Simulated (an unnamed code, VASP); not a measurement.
## Cross-check of SrCoS3 between VASP and the unnamed code

Aim: how closely do two programs agree when they are given the same cell, functional and k mesh? The cell is generated by rule, not measured, and may not be a known phase. The cell is taken from a series of runs on this material, whose earlier steps may have relaxed, scaled, displaced or heated it; both programs get it as it stands.

Main program and level: unnamed code; plane waves, with VASP 6.6.1 beside it; PBEsol.

The structure was built from a prototype and need not be the compound's stable phase.

## (1) The structure

It takes space group Pm-3m (No. 221, cubic). The conventional cell has a = 4.930 Å, b = 4.930 Å, c = 4.930 Å, α = 90.00°, β = 90.00°, γ = 90.00°. Nearest to Sr lie 12 S at 3.49 Å. Nearest to Co lie 6 S at 2.47 Å. S has 2 Co at 2.47 Å and 4 Sr at 3.49 Å nearest. Farther neighbours and most contacts between anions are not listed.

## (2) the unnamed code: relaxation of cell and atoms, PBEsol

The unnamed code runs on its default PAW (the set named soft_2) files.

The relaxed volume is the usual yardstick between codes: in a stiff, nearly cubic crystal its relative difference is about their pressure difference at one cell divided by the bulk modulus.

input.yaml reads:

```yaml
crystal:
  lattice:
    - [4.9302, 0.0, 0.0]
    - [0.0, 4.9302, 0.0]
    - [0.0, 0.0, 4.9302]
  atoms:
    - { symbol: Sr, position: [0.0, 0.0, 0.0] }
    - { symbol: Co, position: [0.5, 0.5, 0.5] }
    - { symbol: S, position: [0.5, 0.5, 0.0] }
    - { symbol: S, position: [0.5, 0.0, 0.5] }
    - { symbol: S, position: [0.0, 0.5, 0.5] }
kpoints:
  mp_grid: { grid: [4, 4, 4] }
hamiltonian:
  xc: pbesol
scf:
  occupations: { method: fermi_dirac, width: 0.02 }
relax:
  f_tol: 0.01
  max_steps: 80
  cell: {}
output:
  write_density: true
  write_potential: true
  elf: true
  volumetric_format: npy
```

On the command line:

```sh
> dft run input.yaml --threads 4 --pin off --max-ram 9216MiB --backend cpu --events-out ev --progress --plain --runs-dir out
```

Numbers of over 12 decimals in the logs are rounded to 6 here.

The program printed:

```text
Engine: dft, aarch64-unknown-linux-gnu
Pseudopotentials: kind: paw
Pseudopotential: Sr, paw, valence charge 10, recommended cutoff 420 eV (normal), Sr.paw
Pseudopotential: Co, paw, valence charge 17, recommended cutoff 420 eV (normal), Co.paw
Pseudopotential: S, paw, valence charge 6, recommended cutoff 420 eV (normal), S.paw
Functional definition: PBEsol
  exchange = pbesol_x
  correlation = pbesol_c
Crystal: 5 atoms, lattice volume = 119.838 Å³
Basis set: ecut = 420 eV, 2325 PW (Γ), exchange–correlation on 72×72×72 points (8 copies of the dense FFT grid, shifted against one another)
Bands: 28, of which v1, the nominal top of the filled ones, is band 23 counted from 1 (22 counted from 0)
Symmetry: 48 space group operations
Space group: Pm-3m (ITA 221), of the structure as read, at distance tolerance 4.9e-5 Å
k-points: 10 of 64
Non-local potential: Sr, projectors of the file, l = 0: 3, l = 1: 2, l = 2: 2
Non-local potential: Co, projectors of the file, l = 0: 3, l = 1: 2, l = 2: 3, l = 3: 1
Non-local potential: S, projectors of the file, l = 0: 2, l = 1: 2, l = 2: 2
PAW form: soft (Blöchl's): semilocal exchange-correlation on the pseudo side does not see the compensation charge
PAW frozen core: Sr, regenerated for the run's functional, and the local potential with it (the file was generated under x = pbe(κ = 0.804, μ = 0.219515), c = pbe(β = 0.066725))
PAW frozen core: Co, regenerated for the run's functional, and the local potential with it (the file was generated under x = pbe(κ = 0.804, μ = 0.219515), c = pbe(β = 0.066725))
PAW frozen core: S, regenerated for the run's functional, and the local potential with it (the file was generated under x = pbe(κ = 0.804, μ = 0.219515), c = pbe(β = 0.066725))
PAW one-centre angular grid: Sr, 110 points (default); XC on 64 Gauss nodes
PAW one-centre angular grid: Co, 590 points (default); XC on 64 Gauss nodes
PAW one-centre angular grid: S, 110 points (default); XC on 64 Gauss nodes
Initial density: superposition of atomic densities (neutral atoms: chi_scale 0, normalization atom), corrected by the library's trained network
Initial wavefunctions: pseudopotential atomic-orbital guess
Functional: x = pbesol(κ = 0.804, μ = 0.123457), c = pbesol(β = 0.046)
SCF iter   1: F=—  HF=-11242.228653 eV  |F-HF|=—  |Δ(HF+E_count)|=         —  Δρ=1.37e-2  dr2=2.99e-1  ethr=1.77e-3  ⟨swp⟩=9.0  Hψ=1509  notcnv=0
preconditioner: auto → Kerker (q_TF=auto, 2.317 Å⁻¹)  [metal: Δε(μ)=0.026 eV  Ē_g=8.905 eV  σ=0.020 eV  W_gap=0.30  n_scr=26 (ndim 8)  ℏωp=20.1 eV  f_vac=0.000  D(μ)=20.51/eV (n_scr^D=364)]
SCF iter   2: F=—  HF=-11242.215627 eV  |F-HF|=—  |Δ(HF+E_count)|=   1.30e-2  Δρ=8.10e-3  dr2=1.02e-1  ethr=6.65e-4  ⟨swp⟩=1.2  Hψ=362  notcnv=0
SCF iter   3: F=—  HF=-11242.208450 eV  |F-HF|=—  |Δ(HF+E_count)|=   7.18e-3  Δρ=1.19e-3  dr2=1.38e-3  ethr=2.26e-4  ⟨swp⟩=2.2  Hψ=298  notcnv=0  defer=3
SCF iter   4: F=—  HF=-11242.208625 eV  |F-HF|=—  |Δ(HF+E_count)|=   1.75e-4  Δρ=1.90e-4  dr2=8.49e-5  ethr=3.07e-6  ⟨swp⟩=2.1  Hψ=439  notcnv=0  defer=4
SCF iter   5: F=—  HF=-11242.208732 eV  |F-HF|=—  |Δ(HF+E_count)|=   1.07e-4  Δρ=1.37e-4  dr2=3.37e-5  ethr=1.89e-7  ⟨swp⟩=1.9  Hψ=438  notcnv=0  defer=4
SCF iter   6: F=—  HF=-11242.208725 eV  |F-HF|=—  |Δ(HF+E_count)|=   6.64e-6  Δρ=1.67e-4  dr2=3.46e-5  ethr=7.48e-8  ⟨swp⟩=2.4  Hψ=424  notcnv=0  defer=4
SCF iter   7: F=—  HF=-11242.208724 eV  |F-HF|=—  |Δ(HF+E_count)|=   1.27e-6  Δρ=6.08e-5  dr2=5.45e-6  ethr=7.48e-8  ⟨swp⟩=1.0  Hψ=276  notcnv=0  defer=4
SCF iter   8: F=—  HF=-11242.208723 eV  |F-HF|=—  |Δ(HF+E_count)|=   5.68e-7  Δρ=2.22e-5  dr2=6.90e-7  ethr=1.21e-8  ⟨swp⟩=1.0  Hψ=276  notcnv=0  defer=4
SCF iter   9: F=-11242.208723 eV  HF=-11242.208723 eV  |F-HF|=2.00e-10  |Δ(HF+E_count)|=   5.35e-8  Δρ=2.59e-6  dr2=7.12e-9  ethr=2.22e-10  ⟨swp⟩=7.9  Hψ=2016  notcnv=0
SCF 1 converged in 9 iterations: F = -11242.208723 eV  dr2 = 7.12e-9
  greatest PAW one-centre occupation: 1.001 electrons in one spin orbital (limit 2), on the Co atom at site 1 (counted from 0), in its partial waves of l = 1
relax step   1: F+E_penalty+E_count = -11242.20872330 eV  Δ(F+E_penalty+E_count) = +0.000e0 eV  max|allowed force component| = 1.474e-28 eV/Å  Δτ_max = 0.0000 Å  P = -12.996 GPa  Ω = 119.838 Å³  (9 SCF iters, dr2 threshold 1.00e-7 eV, accepted)
[...]
relax step   4: F+E_penalty+E_count = -11243.67197865 eV  Δ(F+E_penalty+E_count) = -3.649e-2 eV  max|allowed force component| = 2.681e-29 eV/Å  Δτ_max = 0.0000 Å  P = -0.419 GPa  Ω = 91.989 Å³  energy of the carried Pulay correction = +3.201e-3 eV  (7 SCF iters, dr2 threshold 5.00e-7 eV, accepted)
[...]
relax step   5: F+E_penalty+E_count = -11243.67262621 eV  Δ(F+E_penalty+E_count) = -6.476e-4 eV  max|allowed force component| = 1.871e-28 eV/Å  Δτ_max = 0.0000 Å  P = -0.008 GPa  Ω = 91.549 Å³  energy of the carried Pulay correction = +3.258e-3 eV  (6 SCF iters, dr2 threshold 4.39e-7 eV, accepted)
[...]
relax step   6: F+E_penalty+E_count = -11243.66985406 eV  Δ(F+E_penalty+E_count) = +2.772e-3 eV  max|allowed force component| = 1.739e-28 eV/Å  Δτ_max = 0.0000 Å  P = -0.015 GPa  Ω = 91.549 Å³  stress off target by 1.49e-2 GPa  SCF on the basis re-selected at this cell (its energy is not comparable with the rows above)  (7 SCF iters)
basis re-selected at this cell: Δ(F+E_penalty+E_count) = +2.772e-3 eV, ΔP = -0.007 GPa vs the last step (what re-selecting the basis moved, of the pressure what is left beyond the Pulay correction that the steps carried, after the strain that the cell walked since its last selection, with what the two solves' SCF thresholds leave and, on support functions, any second-order correction that the steps lacked; it is no measure of the basis error at this ecutwfc). The dense FFT grid was sized anew with the basis: this SCF ran on 32×32×32 points, the steps before it on 36×36×36, so part of this shift can come from that change (see relax.cell in the input reference). [rest of the remark cut]
SCF converged after 7 iterations
Free energy (F): -11243.669854 eV
Harris-Foulkes:  -11243.669854 eV  (|F-HF|=3.64e-12)
Internal energy: -11243.649369 eV  (E = F + TS)
E sigma→0 (E₀):  -11243.659612 eV
Entropy (-TS):   -0.020485 eV (-4.097 meV/atom)
Fermi energy:    9.253067 eV
--- Per-component energies (eV) ---
  E_band       = -417.953188
  E_kinetic    = 1020.533724
  E_local      = -5380.620265  (includes V_loc(G=0)·N_el)
  E_nonlocal   = 749.506057
  E_hartree    = 2184.137852
  E_xc         = -618.517223
  E_vxc        = -629.226334  (∫ρ·V_xc dr)
  E_paw        = -5881.153674  (= ΣΔE_a)
  E_vpaw       = -546.422175  (= ΣTr[D̂ρ^β])
  E_aug_tail   = 0.000051  (compensation charges beyond the density's cutoff)
  E_ewald      = -3318.044506
  E_core_change = 0.508615  (= ΣΔE_core)
  E_smearing   = -0.020485  (= −TS)
  E_closure    = -0.000000  (closes the sum)
  Σ components = -11243.669854   (vs F -11243.669854, Δ=0.00e0)
--- Forces (eV/Å), atoms counted from 1 ---
  atom   1  Sr     0.00000000    -0.00000000    -0.00000000
  atom   2  Co     0.00000000     0.00000000     0.00000000
  atom   3  S     -0.00000000    -0.00000000     0.00000000
  atom   4  S     -0.00000000     0.00000000     0.00000000
  atom   5  S      0.00000000     0.00000000     0.00000000
  max |Σ_I F_I| component: 2.24e-28 eV/Å
--- Stress (GPa, compression-positive) ---
       -0.014853       0.000000      -0.000000
        0.000000      -0.014853      -0.000000
       -0.000000      -0.000000      -0.014853
  P = ⅓ Tr σ = -0.0149 GPa (-0.149 kbar)
--- Band table (eV; the first three rows and the last of 10) ---
  k-point 0: bands = [... 19 lower, 8.0706, 8.4191, 8.4191, 9.2670, 9.2670, 9.2670, 11.6762, 12.4282, ... 1 higher]
  k-point 1: bands = [... 19 lower, 8.4729, 8.5358, 8.5358, 9.2951, 9.2951, 9.6580, 12.8130, 13.2643, ... 1 higher]
  k-point 2: bands = [... 19 lower, 8.4836, 8.5968, 8.5968, 9.3807, 9.3807, 9.9155, 13.8845, 14.2442, ... 1 higher]
  k-point 9: bands = [... 19 lower, 9.0812, 9.8656, 9.8656, 9.8656, 12.7867, 13.0087, 13.0087, 14.3055, ... 1 higher]
--- Relaxed structure (5 steps of the walk, 5 accepted, 1 SCFs on fresh bases) ---
  F+E_penalty+E_count = -11243.66985406 eV   max|allowed force component| = 1.739e-28 eV/Å   (the final SCF, on the basis selected at the relaxed cell)
  cell:  # Å, volume = 91.5487 Å³
    - [4.506964, 0, 0]
    - [0, 4.506964, 0]
    - [0, 0, 4.506964]
  atoms:
    - { symbol: Sr, position: [0, 0, 0] }
    - { symbol: Co, position: [0.500000, 0.500000, 0.500000] }
    - { symbol: S, position: [0.500000, 0.500000, 0] }
    - { symbol: S, position: [0.500000, 0, 0.500000] }
    - { symbol: S, position: [0, 0.500000, 0.500000] }
```

Elapsed: 3.7 s, on 4 threads of Arm Neoverse V2, shared host; peak memory 0.43 GiB.

(Part 1 of 2 ends here.)

[Lines on the potential files, build, host, timing and source positions are cut from VASP's logs without a mark.]

[Logs are printed without paths, hosts, clocks, repeated set-up lines and the standing remarks that a program may print on its own settings, such as how far it seeks lower states.]

[Hosts, paths, dates, database ids (printed as entryN), source tags and the programs' standing remarks are cut or masked in the printed files.]

[VASP runs that did not converge can be left out without a line of their own.]
